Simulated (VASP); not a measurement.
Given:

```
CELL_PARAMETERS angstrom
     10.93707     0.00000     0.00000
      0.00000    10.93707     0.00000
      0.00000     0.00000    10.93707
ATOMIC_POSITIONS crystal
  Si 0.50000 0.00000 0.00000
  Si 0.62500 0.12500 0.12500
  Si 0.75000 0.25000 0.00000
  Si 0.87500 0.37500 0.12500
  Si 0.75000 0.00000 0.25000
  Si 0.87500 0.12500 0.37500
  Si 0.00000 0.00000 0.00000
  Si 0.12500 0.12500 0.12500
  Si 0.25000 0.25000 0.00000
  Si 0.37500 0.37500 0.12500
  Si 0.50000 0.50000 0.00000
  Si 0.62500 0.62500 0.12500
  Si 0.75000 0.75000 0.00000
  Si 0.87500 0.87500 0.12500
  Si 0.25000 0.00000 0.25000
  Si 0.37500 0.12500 0.37500
  Si 0.49576 0.24951 0.24713
  Si 0.75117 0.49738 0.24679
  Si 0.87500 0.62500 0.37500
  Si 0.50000 0.00000 0.50000
  Si 0.62500 0.12500 0.62500
  Si 0.74973 0.24548 0.49602
  Si 0.87500 0.37500 0.62500
  Si 0.75000 0.00000 0.75000
  Si 0.87500 0.12500 0.87500
  Si 0.00000 0.50000 0.00000
  Si 0.12500 0.62500 0.12500
  Si 0.25000 0.75000 0.00000
  Si 0.37500 0.87500 0.12500
  Si 0.00000 0.25000 0.25000
  Si 0.12500 0.37500 0.37500
  Si 0.25000 0.50000 0.25000
  Si 0.37500 0.62500 0.37500
  Si 0.50000 0.75000 0.25000
  Si 0.62500 0.87500 0.37500
  Si 0.00000 0.00000 0.50000
  Si 0.12500 0.12500 0.62500
  Si 0.25000 0.25000 0.50000
  Si 0.37500 0.37500 0.62500
  Si 0.62500 0.62500 0.62500
  Si 0.75000 0.75000 0.50000
  Si 0.87500 0.87500 0.62500
  Si 0.25000 0.00000 0.75000
  Si 0.37500 0.12500 0.87500
  Si 0.50000 0.25000 0.75000
  Si 0.62500 0.37500 0.87500
  Si 0.75000 0.50000 0.75000
  Si 0.87500 0.62500 0.87500
  Si 0.00000 0.75000 0.25000
  Si 0.12500 0.87500 0.37500
  Si 0.00000 0.50000 0.50000
  Si 0.12500 0.62500 0.62500
  Si 0.25000 0.75000 0.50000
  Si 0.37500 0.87500 0.62500
  Si 0.00000 0.25000 0.75000
  Si 0.12500 0.37500 0.87500
  Si 0.25000 0.50000 0.75000
  Si 0.37500 0.62500 0.87500
  Si 0.50000 0.75000 0.75000
  Si 0.62500 0.87500 0.87500
  Si 0.00000 0.75000 0.75000
  Si 0.12500 0.87500 0.87500
  O  0.50097 0.49974 0.49870
```
Cell charge -1.

Calculation: PBE GGA, VASP's PBE PAW potentials (set 64) (plane waves; VASP). Numerical set-up: PREC = Normal, LREAL = Auto, ISYM = 0, NELECT = 255.0, EDIFF = 1E-5, 400 eV cut-off, 1×1×1 Γ-centred mesh, Gaussian smearing of 0.050 eV, potentials Si O. Starting moments (MAGMOM): 63*0.0476. The cell's moment is fixed (NUPDOWN = 3). This holds the defect in an excited high-spin state, above its low-spin (1 μB) ground state, so the relaxed structure and energy gain belong to the high-spin state alone.

The cell is charged, with a uniform compensating background. The supercell is sampled at Γ alone, which is coarse: total energies, pressure and levels can be off, energies of defects by several tenths of an eV.

**Question.** The ions are relaxed. What does this cell relax into?

**Answer.** 
```
CELL_PARAMETERS angstrom
     10.93707     0.00000     0.00000
      0.00000    10.93707     0.00000
      0.00000     0.00000    10.93707
ATOMIC_POSITIONS crystal
  Si 0.50106 0.99713 0.99721
  Si 0.62616 0.12290 0.12282
  Si 0.75114 0.24881 0.99826
  Si 0.87693 0.37377 0.12302
  Si 0.75121 0.99837 0.24863
  Si 0.87687 0.12305 0.37368
  Si 0.99987 0.99988 0.99984
  Si 0.12797 0.12399 0.12403
  Si 0.25345 0.25103 0.00052
  Si 0.37972 0.37326 0.12990
  Si 0.50006 0.49984 0.00184
  Si 0.62663 0.61985 0.13010
  Si 0.74870 0.74621 0.00060
  Si 0.87569 0.87175 0.12404
  Si 0.25345 0.00051 0.25102
  Si 0.37970 0.12987 0.37321
  Si 0.51061 0.25127 0.25120
  Si 0.74824 0.48864 0.25175
  Si 0.86984 0.61997 0.37323
  Si 0.50005 0.00190 0.49980
  Si 0.62663 0.12999 0.61987
  Si 0.74816 0.25167 0.48859
  Si 0.86970 0.37339 0.61984
  Si 0.74870 0.00064 0.74632
  Si 0.87566 0.12413 0.87181
  Si 0.00267 0.49887 0.99712
  Si 0.12828 0.62213 0.12881
  Si 0.24914 0.75068 0.00347
  Si 0.37773 0.87165 0.12878
  Si 0.00165 0.24876 0.24869
  Si 0.12513 0.37501 0.37501
  Si 0.25832 0.49971 0.25926
  Si 0.38558 0.61504 0.39692
  Si 0.50041 0.74184 0.25899
  Si 0.62494 0.87492 0.37492
  Si 0.00261 0.99719 0.49872
  Si 0.12802 0.12861 0.62222
  Si 0.25792 0.25875 0.49962
  Si 0.38480 0.39587 0.61506
  Si 0.60295 0.61508 0.61428
  Si 0.74090 0.74185 0.49951
  Si 0.87115 0.87167 0.62222
  Si 0.24901 0.00346 0.75080
  Si 0.37762 0.12859 0.87177
  Si 0.50025 0.25875 0.74187
  Si 0.62480 0.37500 0.87475
  Si 0.74052 0.49969 0.74146
  Si 0.87096 0.62214 0.87155
  Si 0.99919 0.74628 0.25100
  Si 0.12856 0.87114 0.37358
  Si 0.99799 0.49989 0.49979
  Si 0.12240 0.62612 0.62609
  Si 0.25149 0.74841 0.50274
  Si 0.37360 0.87760 0.62611
  Si 0.99907 0.25112 0.74623
  Si 0.12860 0.37357 0.87110
  Si 0.25156 0.50273 0.74826
  Si 0.37372 0.62616 0.87744
  Si 0.49702 0.74845 0.74824
  Si 0.62618 0.87113 0.87117
  Si 0.99639 0.75070 0.75071
  Si 0.12466 0.87507 0.87520
  O  0.47065 0.53163 0.52909
```
Cell charge -1. The cell ends with 3.00 μB, on the first 30 sites 0.02 0.01 0.00 0.01 0.00 0.01 0.01 0.00 0.01 0.02 0.01 0.02 0.01 0.00 0.01 0.02 0.15 0.15 0.02 0.01 0.02 0.15 0.02 0.01 0.00 0.02 0.01 0.00 0.01 0.00 μB.

**Question.** How much energy does the relaxation gain?

**Answer.** The energy (σ→0) changes by -28.0 meV/atom, in 19 ionic steps.

The cell is a supercell with a defect, built from Si (diamond): O_Si-vac_Si, charge -1.
